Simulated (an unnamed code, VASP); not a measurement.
# Cross-check of Ga4Sb3As (ordered alloy, x = 0.75, built in the cubic cell of 8 atoms (invented)) between VASP and the unnamed code, part 2 of 2

Wanted: the spread between two codes on one cell, functional and k mesh. The cell is generated by rule, not measured, and may not be a known phase. The cell is taken from a series of runs on this material, whose earlier steps may have relaxed, scaled, displaced or heated it; both programs get it as it stands.

VASP 6.6.1 and the unnamed code.

So far: The structure; VASP: relaxation of cell and atoms, r2SCAN.

## 3. The unnamed code: relaxation of cell and atoms, r2SCAN

Level of this step: the unnamed code beside VASP: Kohn-Sham DFT, plane waves, r2SCAN (unnamed code).

The unnamed code runs on its PAW soft_1 files.

The same cell, functional, mesh and smearing now go to the unnamed code, which takes its cutoff from its data sets.

input.yaml

```yaml
crystal:
  lattice:
    - [6.0205757149, 0.0, 0.0]
    - [0.0, 6.0205757149, 0.0]
    - [0.0, 0.0, 6.0205757149]
  atoms:
    - { symbol: Sb, position: [0.0, 0.0, 0.5] }
    - { symbol: Sb, position: [0.0, 0.5, 0.0] }
    - { symbol: Sb, position: [0.5, 0.0, 0.0] }
    - { symbol: As, position: [0.5, 0.5, 0.5] }
    - { symbol: Ga, position: [0.2588561427, 0.2588561427, 0.7411438573] }
    - { symbol: Ga, position: [0.2588561427, 0.7411438573, 0.2588561427] }
    - { symbol: Ga, position: [0.7411438573, 0.2588561427, 0.2588561427] }
    - { symbol: Ga, position: [0.7411438573, 0.7411438573, 0.7411438573] }
kpoints:
  mp_grid: { grid: [6, 6, 6] }
hamiltonian:
  xc: r2scan
  pseudopotentials: { kind: paw, paw: { folder: soft_1 } }
scf:
  occupations: { method: gaussian, width: 0.01 }
output:
  forces: true
  stress: true
  eigenvalues: true
relax:
  adjacent_minimum: "off"
  f_tol: 0.001
  max_steps: 60
  cell: { stress_tol: 0.01 }
```

On the command line:

```bash
$ dft run input.yaml --threads 4 --pin off --max-ram 9216MiB --backend cpu --events-out ev --progress --plain --runs-dir out
```

Numbers of over 12 decimals in the logs are rounded to 6 here.

The log of the run:

```text
Engine: dft, x86_64-unknown-linux-gnu
Pseudopotentials: kind: paw
Pseudopotential: Sb, paw, valence charge 15, recommended cutoff 500 eV (meta_gga), soft_1/Sb.paw
Pseudopotential: As, paw, valence charge 15, recommended cutoff 500 eV (meta_gga), soft_1/As.paw
Pseudopotential: Ga, paw, valence charge 13, recommended cutoff 500 eV (meta_gga), soft_1/Ga.paw
Functional definition: r2SCAN
  parameter k0 = 0.174
  parameter k1 = 0.065
  parameter a1 = 4.9479
  exchange = r2scan_x(k0 = k0, k1 = k1, a1 = a1)
  correlation = r2scan_c
Crystal: 8 atoms, lattice volume = 218.230 Å³
Basis set: ecut = 500 eV, 5497 PW (Γ), exchange–correlation on 180×180×180 points (64 copies of the dense FFT grid, shifted against one another)
Bands: 68, of which v1, the nominal top of the filled ones, is band 56 counted from 1 (55 counted from 0)
Symmetry: 24 space group operations
Space group: P-43m (ITA 215), of the structure as read, at distance tolerance 6.0e-5 Å
k-points: 20 of 216 (time reversal used)
Non-local potential: Sb, projectors of the file, l = 0: 2, l = 1: 2, l = 2: 2, l = 3: 1
Non-local potential: As, projectors of the file, l = 0: 2, l = 1: 2, l = 2: 3, l = 3: 1
Non-local potential: Ga, projectors of the file, l = 0: 2, l = 1: 2, l = 2: 3, l = 3: 1
PAW form: soft (Blöchl's): semilocal exchange-correlation on the pseudo side does not see the compensation charge
PAW frozen core: Sb, regenerated for the run's functional (the file was generated under x = pbe(κ = 0.804, μ = 0.219515), c = pbe(β = 0.066725))
PAW frozen core: As, regenerated for the run's functional (the file was generated under x = pbe(κ = 0.804, μ = 0.219515), c = pbe(β = 0.066725))
PAW frozen core: Ga, regenerated for the run's functional (the file was generated under x = pbe(κ = 0.804, μ = 0.219515), c = pbe(β = 0.066725))
PAW one-centre angular grid: Sb, 590 points (default); XC on 160 Gauss nodes
PAW one-centre angular grid: As, 590 points (default); XC on 160 Gauss nodes
PAW one-centre angular grid: Ga, 590 points (default); XC on 160 Gauss nodes
Initial density: superposition of atomic densities (chi_scale 0.1, normalization cell, long waves kept (reshape's long-wave potential 0.01 eV rms))
Initial wavefunctions: pseudopotential atomic-orbital guess
Functional: x = r2scan, c = r2scan; τ floored in thin density (d = 2e-4 eV/Å³)
iter 1 solved again at ethr=1.78e-3 eV; its pass at ethr=3.10e-3 eV (dr2=2.00e0 eV) is discarded
SCF iter   1: F=—  HF=-39525.269490 eV  |F-HF|=—  |Δ(HF+E_count)|=         —  Δρ=3.91e-2  dr2=1.98e0  dr2_τ=1.89e-2  ethr=1.78e-3  ⟨swp⟩=1.8  Hψ=6694  notcnv=0
preconditioner: auto → Resta (q_TF=auto, 2.441 Å⁻¹)  ε∞=3.0  [insulator: Δε(μ)=0.054 eV  Ē_g=14.967 eV  σ=0.010 eV  W_gap=1.00  n_scr=56 (ndim 8)  ℏωp=21.3 eV  f_vac=0.005  D(μ)=0.00/eV (n_scr^D=0)  ε∞_Penn≈3.0]
SCF iter   2: F=—  HF=-39525.360721 eV  |F-HF|=—  |Δ(HF+E_count)|=   9.12e-2  Δρ=2.17e-2  dr2=6.57e-1  dr2_τ=4.04e-3  ethr=1.77e-3  ⟨swp⟩=2.4  Hψ=1617  notcnv=0  defer=5
SCF iter   3: F=—  HF=-39525.423803 eV  |F-HF|=—  |Δ(HF+E_count)|=   6.31e-2  Δρ=4.60e-3  dr2=4.68e-2  dr2_τ=5.73e-4  ethr=5.87e-4  ⟨swp⟩=3.0  Hψ=2389  notcnv=0  defer=5
SCF iter   4: F=—  HF=-39525.386224 eV  |F-HF|=—  |Δ(HF+E_count)|=   3.76e-2  Δρ=1.88e-3  dr2=6.81e-3  dr2_τ=5.71e-5  ethr=4.17e-5  ⟨swp⟩=3.1  Hψ=2933  notcnv=0  defer=13
SCF iter   5: F=—  HF=-39525.388608 eV  |F-HF|=—  |Δ(HF+E_count)|=   2.38e-3  Δρ=3.92e-4  dr2=4.88e-4  dr2_τ=8.06e-6  ethr=6.08e-6  ⟨swp⟩=3.0  Hψ=2359  notcnv=0  defer=13
SCF iter   6: F=—  HF=-39525.388678 eV  |F-HF|=—  |Δ(HF+E_count)|=   7.00e-5  Δρ=9.91e-5  dr2=1.77e-5  dr2_τ=4.15e-7  ethr=4.35e-7  ⟨swp⟩=2.0  Hψ=2294  notcnv=0  defer=13
SCF iter   7: F=—  HF=-39525.388671 eV  |F-HF|=—  |Δ(HF+E_count)|=   7.21e-6  Δρ=4.77e-5  dr2=4.42e-6  dr2_τ=7.75e-8  ethr=1.58e-8  ⟨swp⟩=2.0  Hψ=2467  notcnv=0  defer=13
SCF iter   8: F=—  HF=-39525.388670 eV  |F-HF|=—  |Δ(HF+E_count)|=   5.54e-7  Δρ=1.45e-5  dr2=4.50e-7  dr2_τ=3.83e-9  ethr=3.95e-9  ⟨swp⟩=2.0  Hψ=2463  notcnv=0  defer=13
SCF iter   9: F=-39525.388670 eV  HF=-39525.388670 eV  |F-HF|=2.90e-9  |Δ(HF+E_count)|=   2.38e-7  Δρ=3.36e-6  dr2=2.89e-8  dr2_τ=2.74e-10  ethr=8.93e-11  ⟨swp⟩=7.5  Hψ=6261  notcnv=0
SCF 1 converged in 9 iterations: F = -39525.388670 eV  dr2 = 2.89e-8
  greatest PAW one-centre occupation: 0.999 electrons in one spin orbital (limit 2), on the As atom at site 3 (counted from 0), in its partial waves of l = 2
relax step   1: F+E_penalty+E_count = -39525.38867044 eV  Δ(F+E_penalty+E_count) = +0.000e0 eV  max|allowed force component| = 3.494e-3 eV/Å  Δτ_max = 0.0000 Å  P = -0.039 GPa  Ω = 218.230 Å³  (9 SCF iters, dr2 threshold 1.00e-7 eV, accepted)
[...]
relax step   2: F+E_penalty+E_count = -39525.38873530 eV  Δ(F+E_penalty+E_count) = -6.486e-5 eV  max|allowed force component| = 1.122e-4 eV/Å  Δτ_max = 0.0006 Å  P = +0.010 GPa  Ω = 218.040 Å³  energy of the carried Pulay correction = +4.038e-5 eV  (6 SCF iters, dr2 threshold 3.71e-9 eV, accepted)
[...]
relax step   3: F+E_penalty+E_count = -39525.38871932 eV  Δ(F+E_penalty+E_count) = +1.598e-5 eV  max|allowed force component| = 1.085e-4 eV/Å  Δτ_max = 0.0000 Å  P = +0.010 GPa  Ω = 218.040 Å³  stress off target by 9.84e-3 GPa  SCF on the basis re-selected at this cell (its energy is not comparable with the rows above)  (7 SCF iters)
basis re-selected at this cell: Δ(F+E_penalty+E_count) = +1.598e-5 eV, ΔP = -0.000 GPa vs the last step (what re-selecting the basis moved, of the pressure what is left beyond the Pulay correction that the steps carried, after the strain that the cell walked since its last selection, with what the two solves' SCF thresholds leave and, on support functions, any second-order correction that the steps lacked; it is no m [...]
SCF converged after 7 iterations
Free energy (F): -39525.388719 eV
Harris-Foulkes:  -39525.388719 eV  (|F-HF|=1.46e-11)
Internal energy: -39525.388719 eV  (E = F + TS)
E sigma→0 (E₀):  -39525.388719 eV
Fermi energy:    7.668759 eV
--- Per-component energies (eV) ---
  E_band       = -1175.944646
  E_kinetic    = 1028.951430
  E_local      = -13898.782849  (includes V_loc(G=0)·N_el)
  E_nonlocal   = 414.519264
  E_hartree    = 7381.020247
  E_xc         = -564.521411
  E_vxc        = -589.857432  (∫ρ·V_xc dr)
  E_paw        = -23754.703470  (= ΣΔE_a)
  E_vpaw       = -2925.838761  (= ΣTr[D̂ρ^β])
  E_aug_tail   = 0.000292  (compensation charges beyond the density's cutoff)
  E_vtau       = 33.022841  (kinetic-family band-sum trace: ∫τ·v_τ [+ j·A + Jᵃ·Aᵃ] dr)
  E_ewald      = -10129.320737
  E_core_change = -2.551485  (= ΣΔE_core)
  E_smearing   = -0.000000  (= −TS)
  E_closure    = 0.000000  (closes the sum)
  Σ components = -39525.388719   (vs F -39525.388719, Δ=0.00e0)
--- Forces (eV/Å), atoms counted from 1 ---
  atom   1  Sb     0.00000000    -0.00000000    -0.00000000
  atom   2  Sb     0.00000000    -0.00000000    -0.00000000
  atom   3  Sb     0.00000000    -0.00000000    -0.00000000
  atom   4  As     0.00000000    -0.00000000    -0.00000000
  atom   5  Ga     0.00010851     0.00010851    -0.00010851
  atom   6  Ga     0.00010851    -0.00010851     0.00010851
  atom   7  Ga    -0.00010851     0.00010851     0.00010851
  atom   8  Ga    -0.00010851    -0.00010851    -0.00010851
  max |Σ_I F_I| component: 6.51e-17 eV/Å
--- Stress (GPa, compression-positive) ---
        0.009839       0.000000       0.000000
        0.000000       0.009839       0.000000
       -0.000000       0.000000       0.009839
  P = ⅓ Tr σ = 0.0098 GPa (0.098 kbar)
--- Band table (eV; the first three rows and the last of 20) ---
  k-point 0: bands = [... 52 lower, 4.9838, 7.6042, 7.6042, 7.6042, 7.9028, 8.8727, 8.8727, 8.8727, ... 8 higher]
  k-point 1: bands = [... 52 lower, 5.0124, 6.3555, 7.2518, 7.2518, 8.7236, 9.0715, 9.3759, 9.3759, ... 8 higher]
  k-point 2: bands = [... 52 lower, 5.3015, 5.3015, 6.5730, 6.5730, 8.8720, 9.6303, 10.0387, 10.3682, ... 8 higher]
  k-point 19: bands = [... 52 lower, 6.5350, 6.5350, 6.7304, 6.7304, 7.7325, 8.6079, 8.6079, 8.6079, ... 8 higher]
--- Relaxed structure (2 steps of the walk, 2 accepted, 1 SCFs on fresh bases) ---
  F+E_penalty+E_count = -39525.38871932 eV   max|allowed force component| = 1.085e-4 eV/Å   (the final SCF, on the basis selected at the relaxed cell)
  cell:  # Å, volume = 218.0398 Å³
    - [6.018828, 0, 0]
    - [0, 6.018828, 0]
    - [0, 0, 6.018828]
  atoms:
    - { symbol: Sb, position: [0, 0, 0.500000] }
    - { symbol: Sb, position: [0, 0.500000, 0] }
    - { symbol: Sb, position: [0.500000, 0, 0] }
    - { symbol: As, position: [0.500000, 0.500000, 0.500000] }
    - { symbol: Ga, position: [0.258914, 0.258914, 0.741086] }
    - { symbol: Ga, position: [0.258914, 0.741086, 0.258914] }
    - { symbol: Ga, position: [0.741086, 0.258914, 0.258914] }
    - { symbol: Ga, position: [0.741086, 0.741086, 0.741086] }
```

The job ended after 83 s (4 threads of Intel Xeon at 2.50GHz (Skylake/Cascade Lake), shared host; peak memory 1.1 GiB).

## 4. Side by side

Known differences besides the potentials themselves: VASP keeps PBE cores, the unnamed code makes them for the functional; the data sets hold 112 valence electrons in the unnamed code (on its PAW soft_1 files) and 72 in VASP; the cutoff is 500 eV in the unnamed code and 550 eV in VASP; the unnamed code adds a Pulay correction to the stress that steers its cell, VASP none. Total energies have different zeros and are not compared.

Compared:

| quantity | unnamed code | VASP | difference |
| --- | --- | --- | --- |
| volume (Å³) | 218.04 | 218.30 | -0.12 % |
| edge a after relaxation, in the typed setting (Å) | 6.019 | 6.021 | -0.04 % |

## 5. Results

| Item | Value |
| --- | --- |
| difference in volume (relaxation of cell and atoms, r2SCAN) | -0.12 % |

The difference in volume is -0.12 % (relaxation of cell and atoms, r2SCAN), within the 1.2 % picked in this series as the mark of a large difference, as far as the stopping tolerances let one tell. The data sets hold unlike numbers of valence electrons (112 in the unnamed code and 72 in VASP), so part of the differences may come from the potentials. Such differences can come from data sets, numerical settings and the points named under the comparisons, not from the functional's error against experiment.

[Lines on the potential files, build, host, timing and source positions are cut from VASP's logs without a mark.]

[Logs are printed without paths, hosts, clocks, repeated set-up lines and the standing remarks that a program may print on its own settings, such as how far it seeks lower states.]

[Hosts, paths, dates, database ids (printed as entryN), source tags and the programs' standing remarks are cut or masked in the printed files.]

[VASP runs that did not converge can be left out without a line of their own.]
